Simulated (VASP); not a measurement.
## A VASP 6.6.1 single-point calculation on LaN

INCAR

```
NBANDS = 15
PREC = Accurate
LREAL = .FALSE.
NELM = 81
LDAUTYPE = 2
IBRION = -1
ALGO = Normal
EDIFF = 1E-7
ISMEAR = 0
ISIF = 2
LASPH = .TRUE.
LDAUL = 2 2 2
NSW = 0
METAGGA = R2SCAN
SIGMA = 0.01
LCHARG = .FALSE.
LWAVE = .FALSE.
ENCUT = 520
LDAUU = 4 4 4
LDAU = .TRUE.
```

KPOINTS

```
KPOINTS created by Atomic Simulation Environment
0
Gamma
8 8 8
0 0 0
```

POSCAR

```
La N
 1.0000000000000000
    -0.0000000000000000    2.8023844609347810    2.8023844609347810
     2.8023844609347810    0.0000000000000000    2.8023844609347810
     2.8023844609347810    2.8023844609347810    0.0000000000000000
 La  N
   1   1
Cartesian
  0.0000000000000000  0.0000000000000000 -0.0000000000000000
  1.4011922304673903  1.4011922304673903  1.4011922304673903
```

The recommended PBE PAW datasets give the neutral cell 16 valence electrons.

Command

```
mpirun -np 1 vasp_std
```

OSZICAR

```
N       E                     dE             d eps       ncg     rms          rms(c)
DAV:   1     0.119112997364E+03    0.11911E+03   -0.62026E+03   886   0.154E+03
DAV:   2    -0.250586647761E+02   -0.14417E+03   -0.12690E+03  1076   0.236E+02
DAV:   3    -0.490067613123E+02   -0.23948E+02   -0.22711E+02  1354   0.119E+02
DAV:   4    -0.497183884048E+02   -0.71163E+00   -0.70778E+00  1427   0.202E+01
DAV:   5    -0.497576559993E+02   -0.39268E-01   -0.39256E-01  1312   0.426E+00    0.105E+01
DAV:   6    -0.401154460719E+02    0.96422E+01   -0.22648E+01  1508   0.310E+01    0.395E+00
DAV:   7    -0.404613426995E+02   -0.34590E+00   -0.11023E+00  1429   0.113E+01    0.267E+00
DAV:   8    -0.405144036386E+02   -0.53061E-01   -0.59356E-01  1629   0.707E+00    0.137E+00
DAV:   9    -0.404779508017E+02    0.36453E-01   -0.35863E-01  1509   0.424E+00    0.402E-01
DAV:  10    -0.404788378600E+02   -0.88706E-03   -0.55271E-02  1418   0.140E+00    0.266E-01
DAV:  11    -0.404765493994E+02    0.22885E-02   -0.13576E-02  1291   0.714E-01    0.502E-02
DAV:  12    -0.404765972273E+02   -0.47828E-04   -0.63971E-04  1260   0.198E-01    0.270E-02
DAV:  13    -0.404765825791E+02    0.14648E-04   -0.14257E-04  1510   0.961E-02    0.561E-03
DAV:  14    -0.404765826816E+02   -0.10254E-06   -0.95720E-06  1520   0.312E-02    0.387E-03
DAV:  15    -0.404765826246E+02    0.57044E-07   -0.22266E-06  1587   0.112E-02    0.106E-03
DAV:  16    -0.404765824748E+02    0.14980E-06   -0.10155E-07   747   0.288E-03    0.684E-04
DAV:  17    -0.404765824224E+02    0.52426E-07   -0.51618E-08   548   0.366E-03
   1 F= -.40476582E+02 E0= -.40476582E+02  d E =-.375943E-63
```

It converged. Results: gap between bands v and c on the k mesh 1.19 eV; least direct gap on the k mesh 2.55 eV; pressure 6.2 GPa. Band v is the last that the valence electrons fill when counted band by band, and c is the next.

Problem. Find the fault in these files.

Solution. Wrong count of Hubbard values. On sound settings r²SCAN gives a gap of 1.53 eV on its mesh and a pressure of -0.2 GPa for the intended cell. This run's energy (σ→0) differs from it by 690 meV an atom.

Cost: the VASP run behind this (2 atoms in its input) took 2 min of wall time on one MPI rank of Intel Xeon Platinum 8488C. The host was shared, so the time is rough.
